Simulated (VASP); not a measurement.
These are AM05 GGA, VASP's PBE PAW potentials (set 64) (plane waves; VASP) values and carry that method's errors.

A VASP calculation is set up with these files.

INCAR:
```
SIGMA = 0.05
LREAL = F
ISIF = 3   ! ions, shape and volume
LASPH = T   ! aspherical one-centre terms
SYSTEM = BN
PREC = Accurate
NELM = 100   ! most electronic steps
LWAVE = F
EDIFFG = -0.01
EDIFF = 1E-6   ! SCF stop (eV)
ALGO = Normal
ISMEAR = 0   ! Gaussian
ENCUT = 520   ! plane-wave cut-off (eV)
NSW = 60
LCHARG = F
GGA = AM   ! AM05
IBRION = 2   ! conjugate gradients
```

POSCAR:
```
BN
1.0
  0.0000000000   1.8075000000   1.8075000000
  1.8075000000   0.0000000000   1.8075000000
  1.8075000000   1.8075000000   0.0000000000
B N
1 1
Direct
  0.0000000000   0.0000000000   0.0000000000
  0.2500000000   0.2500000000   0.2500000000
```

**KPOINTS**
```
Automatic mesh
0
Gamma
11 11 11
0 0 0
```

POTCAR, in this order: B N (PBE.64 set). Program: vasp_std.

What VASP printed:

OSZICAR:
```
       N       E                     dE             d eps       ncg     rms          rms(c)
DAV:   1     0.877388507264E+01    0.87739E+01   -0.53787E+03   960   0.101E+03
DAV:   2    -0.187827103757E+02   -0.27557E+02   -0.27068E+02  1224   0.172E+02
DAV:   3    -0.189782100063E+02   -0.19550E+00   -0.19550E+00  1040   0.181E+01
DAV:   4    -0.189783876027E+02   -0.17760E-03   -0.17760E-03  1224   0.473E-01
DAV:   5    -0.189783876905E+02   -0.87818E-07   -0.87818E-07  1000   0.718E-03    0.654E+00
DAV:   6    -0.181756520099E+02    0.80274E+00   -0.30132E+00  1112   0.126E+01    0.332E+00
DAV:   7    -0.181007906441E+02    0.74861E-01   -0.90873E-02  1160   0.288E+00    0.189E+00
DAV:   8    -0.180847790572E+02    0.16012E-01   -0.35990E-02  1000   0.168E+00    0.160E-01
DAV:   9    -0.180849268270E+02   -0.14777E-03   -0.51915E-04   912   0.237E-01    0.702E-02
DAV:  10    -0.180849997723E+02   -0.72945E-04   -0.12577E-04  1288   0.113E-01    0.151E-02
DAV:  11    -0.180850040985E+02   -0.43261E-05   -0.73983E-06  1000   0.264E-02    0.677E-03
DAV:  12    -0.180850040847E+02    0.13790E-07   -0.13794E-06   464   0.998E-03
   1 F= -.18085004E+02 E0= -.18085004E+02  d E =-.180850E+02
       N       E                     dE             d eps       ncg     rms          rms(c)
DAV:   1    -0.180891200292E+02   -0.41159E-02   -0.13186E-01   984   0.378E+00    0.470E-01
DAV:   2    -0.180851889251E+02    0.39311E-02   -0.17843E-02  1008   0.104E+00    0.127E-01
DAV:   3    -0.180850013418E+02    0.18758E-03   -0.51781E-04  1064   0.234E-01    0.517E-02
DAV:   4    -0.180849459458E+02    0.55396E-04   -0.80415E-05  1024   0.813E-02    0.160E-02
DAV:   5    -0.180849453870E+02    0.55882E-06   -0.28066E-06  1016   0.148E-02
   2 F= -.18084945E+02 E0= -.18084945E+02  d E =0.586976E-04
       N       E                     dE             d eps       ncg     rms          rms(c)
DAV:   1    -0.180869362091E+02   -0.19903E-02   -0.33573E-02   952   0.190E+00    0.237E-01
DAV:   2    -0.180859257707E+02    0.10104E-02   -0.46417E-03   984   0.531E-01    0.639E-02
DAV:   3    -0.180858777257E+02    0.48045E-04   -0.13221E-04  1064   0.119E-01    0.260E-02
DAV:   4    -0.180858625467E+02    0.15179E-04   -0.20888E-05  1032   0.411E-02    0.795E-03
DAV:   5    -0.180858621254E+02    0.42134E-06   -0.75985E-07   568   0.772E-03
   3 F= -.18085862E+02 E0= -.18085862E+02  d E =-.858041E-03
```

OUTCAR:
```
------------------------ aborting loop because EDIFF is reached ----------------------------------------
  FORCE on cell =-STRESS in cart. coord.  units (eV):
  Direction    XX          YY          ZZ          XY          YZ          ZX
  --------------------------------------------------------------------------------------
  Total        0.0000676      0.0000676      0.0000676     -0.0000000      0.0000000     -0.0000000
  in kB        0.0092416      0.0092416      0.0092416     -0.0000000      0.0000000     -0.0000000
  external PRESSURE =       0.0092416 kB  Pullay stress =       0.0000000 kB
  volume of cell :       11.72
      direct lattice vectors                 reciprocal lattice vectors
     0.000000000  1.802796341  1.802796341    -0.277346913  0.277346913  0.277346913
     1.802796341  0.000000000  1.802796341     0.277346913 -0.277346913  0.277346913
     1.802796341  1.802796341 -0.000000000     0.277346913  0.277346913 -0.277346913
  FREE ENERGIE OF THE ION-ELECTRON SYSTEM (eV)
  ---------------------------------------------------
  free  energy   TOTEN  =       -18.0858621254 eV

  energy  without entropy=      -18.0858621254  energy(sigma->0) =      -18.08586213

 reached required accuracy - stopping structural energy minimisation
```
(Selected blocks of OUTCAR.)

CONTCAR:
```
BN
   1.00000000000000
     0.0000000000000000    1.8027963408840677    1.8027963408840677
     1.8027963408840677    0.0000000000000000    1.8027963408840677
     1.8027963408840677    1.8027963408840677   -0.0000000000000000
  B               N
     1     1
Direct
     0.0000000000000000    0.0000000000000000    0.0000000000000000
     0.2500000000000000    0.2500000000000000    0.2500000000000000
```

OUTCAR:
```
 val. band max:        7.4893259571   @ k =   0.0000   0.0000   0.0000

 cond. band min:      11.8942714245   @ k =   0.4545   0.4545   0.0000


 Fermi energy:         7.7690144125

 k-point     1 :       0.0000    0.0000    0.0000
  band No.  band energies     occupation
      1     -12.8234      2.00000
      2       7.4893      2.00000
      3       7.4893      2.00000
      4       7.4893      2.00000
      5      16.2701      0.00000
      6      16.2701      0.00000
      7      16.2701      0.00000
      8      17.9561      0.00000

 k-point     2 :       0.0909    0.0000    0.0000
  band No.  band energies     occupation
      1     -12.6200      2.00000
      2       6.4075      2.00000
      3       7.2723      2.00000
      4       7.2723      2.00000
      5      16.5303      0.00000
      6      16.5974      0.00000
      7      16.5974      0.00000
      8      18.6070      0.00000

 k-point     3 :       0.1818    0.0000    0.0000
  band No.  band energies     occupation
      1     -12.0185      2.00000
      2       4.0017      2.00000
      3       6.7639      2.00000
      4       6.7639      2.00000
      5      16.9110      0.00000
      6      17.3173      0.00000
      7      17.3173      0.00000
      8      20.0607      0.00000

 k-point     4 :       0.2727    0.0000    0.0000
  band No.  band energies     occupation
      1     -11.0529      2.00000
      2       1.2700      2.00000
      3       6.2116      2.00000
      4       6.2116      2.00000
      5      17.2689      0.00000
      6      17.9159      0.00000
      7      17.9159      0.00000
      8      21.3861      0.00000

 k-point     5 :       0.3636    0.0000    0.0000
  band No.  band energies     occupation
      1      -9.8268      2.00000
      2      -1.2678      2.00000
      3       5.7809      2.00000
      4       5.7809      2.00000
      5      17.5572      0.00000
      6      18.1377      0.00000
      7      18.1377      0.00000
...
```

The compound is BN in the zinc blende structure. This run relaxes it. The 11×11×11 mesh misses the X point, where the conduction band has its minimum, so the printed band edge lies somewhat too high and the gap read from it is too wide. Symmetry was kept, so distortions that lower it aren't found.
